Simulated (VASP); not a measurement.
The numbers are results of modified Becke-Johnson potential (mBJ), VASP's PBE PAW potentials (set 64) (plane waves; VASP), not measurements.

VASP ran on this input.

POSCAR:
```
GeSi7
1
    5.5011244167     0.0000000000     0.0000000000
    0.0000000000     5.5011244167     0.0000000000
    0.0000000000     0.0000000000     5.5011244167
Ge Si
1 7
Direct
  0.0000000000   0.0000000000   0.0000000000
  0.2529453525   0.2529453525   0.2529453525
  0.5000000000   0.5000000000   0.0000000000
  0.7470546475   0.7470546475   0.2529453525
  0.5000000000   0.0000000000   0.5000000000
  0.7470546475   0.2529453525   0.7470546475
  0.0000000000   0.5000000000   0.5000000000
  0.2529453525   0.7470546475   0.7470546475
```

**INCAR**
```
ALGO=Normal
EDIFF=1E-6
ENCUT=400
ISIF=0
ISMEAR=0
LASPH=.TRUE.
LCHARG=.FALSE.
LMAXMIX=4
LMIXTAU=.TRUE.
LREAL=.FALSE.
LWAVE=.FALSE.
METAGGA=MBJ
NELM=200
PREC=Accurate
SIGMA=0.05
SYSTEM=GeSi7
```

**KPOINTS**
```
K-points
0
G
4 4 4
0 0 0
```

POTCAR, in this order: Ge_d Si (PBE.64 set). Program: vasp_std. Read from the step before: WAVECAR.

The run wrote:

**OUTCAR**
```
 ion  position               nearest neighbor table
   1  0.000  0.000  0.000-   2 2.41   4 2.41   6 2.41   8 2.41
   2  0.253  0.253  0.253-   3 2.37   5 2.37   7 2.37   1 2.41
   3  0.500  0.500  0.000-   2 2.37   4 2.37   6 2.37   8 2.37
   4  0.747  0.747  0.253-   3 2.37   5 2.37   7 2.37   1 2.41
   5  0.500  0.000  0.500-   2 2.37   4 2.37   6 2.37   8 2.37
   6  0.747  0.253  0.747-   3 2.37   5 2.37   7 2.37   1 2.41
   7  0.000  0.500  0.500-   2 2.37   4 2.37   6 2.37   8 2.37
   8  0.253  0.747  0.747-   3 2.37   5 2.37   7 2.37   1 2.41
  LATTYP: Found a simple cubic cell.
 ALAT       =     5.5011244167
 Subroutine PRICEL returns:
 Original cell was already a primitive cell.
 Subroutine GETGRP returns: Found 24 space group operations
The static configuration has the point symmetry T_d .
The dynamic configuration has the point symmetry T_d .
 Subroutine INISYM returns: Found 24 space group operations
 Subroutine IBZKPT returns following result:
 Found     10 irreducible k-points:

 Following reciprocal coordinates:
            Coordinates               Weight
  0.000000  0.000000  0.000000      1.000000
  0.250000  0.000000  0.000000      6.000000
  0.500000  0.000000  0.000000      3.000000
  0.250000  0.250000  0.000000     12.000000
  0.500000  0.250000  0.000000     12.000000
  0.500000  0.500000  0.000000      3.000000
  0.250000  0.250000  0.250000      8.000000
  0.500000  0.250000  0.250000     12.000000
  0.500000  0.500000  0.250000      6.000000
  0.500000  0.500000  0.500000      1.000000
   k-points           NKPTS =     10   k-points in BZ     NKDIM =     10   number of bands    NBANDS=     26
   number of dos      NEDOS =    301   number of ions     NIONS =      8
   total plane-waves  NPLWV =  46656
   dimension x,y,z NGX =    36 NGY =   36 NGZ =   36
   dimension x,y,z NGXF=    72 NGYF=   72 NGZF=   72
   ions per type =               1   7
   PREC   = accura    normal or accurate (medium, high low for compatibility)
   ISTART =      1    job   : 0-new  1-cont  2-samecut
   ICHARG =      0    charge: 1-file 2-atom 10-const
   ISPIN  =      1    spin polarized calculation?
   LNONCOLLINEAR =      F non collinear calculations
   LSORBIT =      F    spin-orbit coupling
   INIWAV =      1    electr: 0-lowe 1-rand  2-diag
   ENCUT  =  400.0 eV  29.40 Ry    5.42 a.u.   8.97  8.97  8.97*2*pi/ulx,y,z
   NELM   =    200;   NELMIN=  2; NELMDL=  0     # of ELM steps
   EDIFF  = 0.1E-05   stopping-criterion for ELM
   LREAL  =      F    real-space projection
   NLSPLINE    = F    spline interpolate recip. space projectors
   LMAXMIX     =    4 max onsite mixed and CHGCAR
   VOSKOWN=      0    Vosko Wilk Nusair interpolation
   EDIFFG = 0.1E-04   stopping-criterion for IOM
   NSW    =      0    number of steps for IOM
   NBLOCK =      1;   KBLOCK =      1    inner block; outer block
   IBRION =     -1    ionic relax: 0-MD 1-quasi-New 2-CG
   NFREE  =      0    steps in history (QN), initial steepest desc. (CG)
   ISIF   =      0    stress and relaxation
   ISYM   =      2    0-nonsym 1-usesym 2-fastsym
   TEIN   =    0.0    initial temperature
   TEBEG  =    0.0;   TEEND  =   0.0 temperature during run
   SMASS  =  -3.00    Nose mass-parameter (am)
   PSTRESS=    0.0 pullay stress
   NELECT =      42.0000    total number of electrons
   EFERMI =   0.00;   METHOD = LEGACY
   ISMEAR =     0;   SIGMA  =   0.05  broadening in eV -4-tet -1-fermi 0-gaus
   IALGO  =     38    algorithm
   LDIAG  =      T    sub-space diagonalisation (order eigenvalues)
   IMIX   =      4    mixing-type and parameters
     AMIX     =   0.40;   BMIX     =  1.00
     AMIX_MAG =   1.60;   BMIX_MAG =  1.00
     AMIN     =   0.10
   METAGGA = MBJ    functional components
   VOSKOWN =     0    Vosko Wilk Nusair interpolation
   LHFCALC =     F    Hartree Fock is set to
...
```

**OSZICAR**
```
       N       E                     dE             d eps       ncg     rms          rms(c)
DAV:   1     0.277069240398E+03    0.27707E+03   -0.81404E+00   522   0.250E+01    0.505E+00
DAV:   2     0.277305013215E+03    0.23577E+00   -0.19370E+00   520   0.870E+00    0.301E+00
DAV:   3     0.278217983169E+03    0.91297E+00   -0.18929E-01   566   0.284E+00    0.165E+00
DAV:   4     0.279323743817E+03    0.11058E+01   -0.28360E-01   524   0.260E+00    0.393E-01
DAV:   5     0.279468933915E+03    0.14519E+00   -0.14673E-01   524   0.214E+00    0.259E-01
DAV:   6     0.279572715477E+03    0.10378E+00   -0.18836E-02   544   0.898E-01    0.170E-01
DAV:   7     0.279615156641E+03    0.42441E-01   -0.54266E-03   570   0.454E-01    0.151E-01
DAV:   8     0.279721908158E+03    0.10675E+00   -0.46335E-03   546   0.427E-01    0.320E-02
DAV:   9     0.279722205866E+03    0.29771E-03   -0.45045E-03   540   0.394E-01    0.200E-02
DAV:  10     0.279728207771E+03    0.60019E-02   -0.11349E-04   704   0.781E-02    0.181E-02
DAV:  11     0.279749080812E+03    0.20873E-01   -0.37952E-05   558   0.344E-02    0.928E-03
DAV:  12     0.279744831678E+03   -0.42491E-02   -0.25674E-05   640   0.346E-02    0.823E-03
DAV:  13     0.279755419076E+03    0.10587E-01   -0.10642E-05   568   0.240E-02    0.725E-03
DAV:  14     0.279750299651E+03   -0.51194E-02   -0.93882E-06   584   0.172E-02    0.252E-03
DAV:  15     0.279751930713E+03    0.16311E-02   -0.17348E-06   332   0.815E-03    0.870E-04
DAV:  16     0.279750974677E+03   -0.95604E-03   -0.29206E-07   326   0.357E-03    0.898E-04
DAV:  17     0.279752065232E+03    0.10906E-02   -0.17830E-07   314   0.317E-03    0.704E-04
DAV:  18     0.279751823032E+03   -0.24220E-03   -0.61945E-08   302   0.149E-03    0.273E-04
DAV:  19     0.279751857495E+03    0.34463E-04   -0.42228E-09   302   0.590E-04    0.287E-04
DAV:  20     0.279751957228E+03    0.99733E-04   -0.35696E-09   302   0.385E-04    0.292E-04
DAV:  21     0.279751771904E+03   -0.18532E-03   -0.19932E-09   326   0.378E-04    0.295E-05
DAV:  22     0.279751751215E+03   -0.20689E-04   -0.10354E-09   310   0.264E-04    0.243E-05
DAV:  23     0.279751741492E+03   -0.97229E-05   -0.17057E-10   302   0.116E-04    0.216E-05
DAV:  24     0.279751745112E+03    0.36200E-05   -0.60048E-11   296   0.714E-05    0.340E-05
DAV:  25     0.279751739322E+03   -0.57898E-05   -0.15762E-11   296   0.372E-05    0.256E-05
DAV:  26     0.279751708334E+03   -0.30989E-04   -0.25162E-11   296   0.364E-05    0.141E-05
DAV:  27     0.279751708044E+03   -0.28961E-06   -0.30267E-11   294   0.375E-05
   1 F= 0.27975171E+03 E0= 0.27975171E+03  d E =-.831530E-18
```

OUTCAR:
```
------------------------ aborting loop because EDIFF is reached ----------------------------------------
  volume of cell :      166.48
      direct lattice vectors                 reciprocal lattice vectors
     5.501124417  0.000000000  0.000000000     0.181781019  0.000000000  0.000000000
     0.000000000  5.501124417  0.000000000     0.000000000  0.181781019  0.000000000
     0.000000000  0.000000000  5.501124417     0.000000000  0.000000000  0.181781019
 POSITION                                       TOTAL-FORCE (eV/Angst)
 -----------------------------------------------------------------------------------
      0.00000      0.00000      0.00000         0.000000     -0.000000     -0.000000
      1.39148      1.39148      1.39148         0.190826      0.190826      0.190826
      2.75056      2.75056      0.00000         0.000000     -0.000000     -0.000000
      4.10964      4.10964      1.39148        -0.190826     -0.190826      0.190826
      2.75056      0.00000      2.75056         0.000000     -0.000000     -0.000000
      4.10964      1.39148      4.10964        -0.190826      0.190826     -0.190826
      0.00000      2.75056      2.75056         0.000000     -0.000000     -0.000000
      1.39148      4.10964      4.10964         0.190826     -0.190826     -0.190826
 -----------------------------------------------------------------------------------
    total drift:                               -0.000000     -0.000000     -0.000000
  FREE ENERGIE OF THE ION-ELECTRON SYSTEM (eV)
  ---------------------------------------------------
  free  energy   TOTEN  =       279.7517080439 eV

  energy  without entropy=      279.7517080439  energy(sigma->0) =      279.75170804

     CMBJ =    1.0000

     CMBJA=   -0.0120

     CMBJB=    1.0230

     CMBJE=    0.5000

    CMBJ =    1.1436
```
(Selected blocks of OUTCAR.)

File OUTCAR:
```
 val. band max:        5.0673975816   @ k =   0.0000   0.0000   0.0000

 cond. band min:       6.1861008720   @ k =   0.0000   0.0000   0.0000


 Fermi energy:         5.3632080965

 k-point     1 :       0.0000    0.0000    0.0000
  band No.  band energies     occupation
      1     -19.3093      2.00000
      2     -19.3093      2.00000
      3     -19.3093      2.00000
      4     -19.2618      2.00000
      5     -19.2618      2.00000
      6      -6.6633      2.00000
      7      -3.0287      2.00000
      8      -2.6003      2.00000
      9      -2.6003      2.00000
     10      -2.5458      2.00000
     11      -2.5458      2.00000
     12      -2.5458      2.00000
     13       2.3097      2.00000
     14       2.3097      2.00000
     15       2.3097      2.00000
     16       2.4146      2.00000
     17       2.4146      2.00000
     18       2.4146      2.00000
     19       5.0674      2.00000
     20       5.0674      2.00000
     21       5.0674      2.00000
     22       6.1861      0.00000
     23       6.5401      0.00000
     24       6.5401      0.00000
     25       6.5401      0.00000
     26       6.6495      0.00000

 k-point     2 :       0.2500    0.0000    0.0000
  band No.  band energies     occupation
      1     -19.3093      2.00000
      2     -19.3093      2.00000
      3     -19.3093      2.00000
      4     -19.2618      2.00000
      5     -19.2617      2.00000
      6      -6.4006      2.00000
      7      -4.3543      2.00000
      8      -2.8220      2.00000
      9      -2.5398      2.00000
     10      -2.4776      2.00000
     11      -2.4776      2.00000
     12      -0.6195      2.00000
     13       1.8901      2.00000
     14       1.8963      2.00000
     15       1.8963      2.00000
     16       1.9299      2.00000
     17       2.6069      2.00000
     18       2.6069      2.00000
     19       3.7528      2.00000
     20       4.3605      2.00000
     21       4.3605      2.00000
     22       6.3592      0.00000
...
```

mBJ is a potential without an energy functional, so only the levels count.

The cell's shape comes from a PBE relaxation. It is an ordered model of the alloy, with one Ge in the 8-atom cubic cell of diamond Si. This cell folds the X points of the diamond lattice onto Γ, so finding both band edges at Γ does not mean that the alloy has a direct gap. The edges are read on the 4×4×4 mesh only.
